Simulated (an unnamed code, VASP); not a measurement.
# One calculation of CeSb2Rh2, two programs

```
Sb Ce Rh
1.0
     0.00000    4.45665    0.00000
     4.45665    0.00000    0.00000
     2.22832    2.22832   -5.05365
Sb Ce Rh
2 1 2
Cartesian
  2.2283 2.2283 -1.2634
  4.4566 4.4566 -3.7902
  0.0000 0.0000 0.0000
  2.2283 4.4566 -2.5268
  4.4566 2.2283 -2.5268
```

The cell was built by a generator and needn't be a form met in nature.

Alike in both runs: task single point; functional PBE; k mesh 5 × 5 × 5; no spin polarisation.

|  | VASP | unnamed code |
| --- | --- | --- |
| version | VASP 6.6.1 | unnamed code |
| potentials or method | VASP PAW PBE potentials, release 64 (Sb, Ce, Rh_pv) | PAW plane waves |
| plane-wave cutoff (eV) | 520 | 420 |
| occupations | fermi-dirac, width 0.1 eV | fermi-dirac |
| valence electrons in the cell | 52 | 76 |

The unnamed code gave:

```
gap on the k mesh at the Fermi level (eV)       : none
pressure (GPa)                                  : 12.6
largest component of the traceless stress (GPa) : 8.99
rms of the force components (eV/Å)              : 0.754
```

Task: Which values does VASP return?

Result: gap on the k mesh at the Fermi level (eV): none; pressure (GPa): 12.4; largest component of the traceless stress (GPa): 9.33; rms of the force components (eV/Å): 0.812.

Atom by atom the forces differ by 0.057 eV/Å (rms over components). A gap of «none» marks a metal or a gap that the smearing closes. The two sets of potentials don't hold the same shells in valence.

Caveats: without U or exact exchange the f levels are misplaced, which can close gaps and shift moments and volumes; forces of over 1 eV/Å show positions far from the minimum, so gaps and moduli don't describe the material at rest. The runs have no spin-orbit coupling, so splittings on Ce, Sb are missing. Spin polarisation is off, so any magnetic state and its effect on volume and gap are missing.

Run times:

|  | VASP | unnamed code |
| --- | --- | --- |
| wall time | not given | 6 s |
| run on | 1 core | 1 thread |
| processor | Intel Xeon Platinum 8259CL (Skylake/Cascade Lake) | Arm Neoverse V2 |
| launch command | `mpirun -np 1 vasp_std > vasp.out` | `dft run input.yaml --threads 1 --pin off --max-ram 2560MiB --backend cpu --events-out ev --progress --plain --runs-dir out` |

Each run was timed once on a host shared with other jobs, which can slow it. A time includes anything else that the run computed. The unnamed code was a development build.
